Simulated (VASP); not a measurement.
A convergence study with VASP on As (a7): a few settings are varied, all else stays as given below, so the limit is that of these other settings. The cell's lengths are 1 % over those of the tabulated start and one atom is moved, so it is off equilibrium.

```xyz
2
Lattice="3.7172 -1.8988 0.0000 3.7172 1.8988 0.0000 2.7472 0.0000 3.1425" Properties=species:S:1:pos:R:3 pbc="T T T"
As     2.3112     0.0000     0.7134
As     7.9309     0.0000     2.4292
```

Level of theory: PBE GGA, VASP's PBE PAW potentials (set 64) (plane waves; VASP). The last row used: LREAL = Auto, 600 eV cut-off, 10×10×10 Γ-centred mesh, first-order Methfessel-Paxton smearing of 0.10 eV, potentials As.

```
setting                                        E (eV/atom)  pressure (GPa)  largest force (eV/Å)  plane waves
---------------------------------------------  -----------  --------------  --------------------  -----------
ENCUT = 300, LREAL = .FALSE., PREC = Normal        -4.6610            2.61                 0.625          541
ENCUT = 400, LREAL = .FALSE., PREC = Normal        -4.6612            2.59                 0.624          822
ENCUT = 500, LREAL = .FALSE., PREC = Normal        -4.6612            2.61                 0.624         1138
ENCUT = 600, LREAL = .FALSE., PREC = Normal        -4.6613            2.61                 0.624         1509
ENCUT = 300, LREAL = .FALSE., PREC = Accurate      -4.6611            2.61                 0.625          541
ENCUT = 400, LREAL = .FALSE., PREC = Accurate      -4.6612            2.59                 0.624          822
ENCUT = 500, LREAL = .FALSE., PREC = Accurate      -4.6612            2.61                 0.624         1138
ENCUT = 600, LREAL = .FALSE., PREC = Accurate      -4.6613            2.61                 0.624         1509
ENCUT = 300, LREAL = Auto, PREC = Normal           -4.6610            2.59                 0.624          541
ENCUT = 400, LREAL = Auto, PREC = Normal           -4.6617            2.55                 0.626          822
ENCUT = 500, LREAL = Auto, PREC = Normal           -4.6616            2.61                 0.632         1138
ENCUT = 600, LREAL = Auto, PREC = Normal               [?]            2.58                   [?]         1509
ENCUT = 300, LREAL = Auto, PREC = Accurate             [?]            2.61                 0.626          541
ENCUT = 400, LREAL = Auto, PREC = Accurate         -4.6616            2.58                 0.622          822
ENCUT = 500, LREAL = Auto, PREC = Accurate         -4.6615            2.60                 0.623         1138
ENCUT = 600, LREAL = Auto, PREC = Accurate         -4.6620            2.61                 0.624         1509
```

**Question.** Complete the blanks.

**Answer.** 
- ENCUT = 600, LREAL = Auto, PREC = Normal, E (eV/atom): -4.6621
- ENCUT = 600, LREAL = Auto, PREC = Normal, largest force (eV/Å): 0.638
- ENCUT = 300, LREAL = Auto, PREC = Accurate, E (eV/atom): -4.6614

Left out are rungs that failed or repeat a setting and relaxations that didn't move; long series are thinned to 24 rows.

The compound is As in the a7 structure. The cell was not relaxed at this level, it is distorted from the ideal structure.
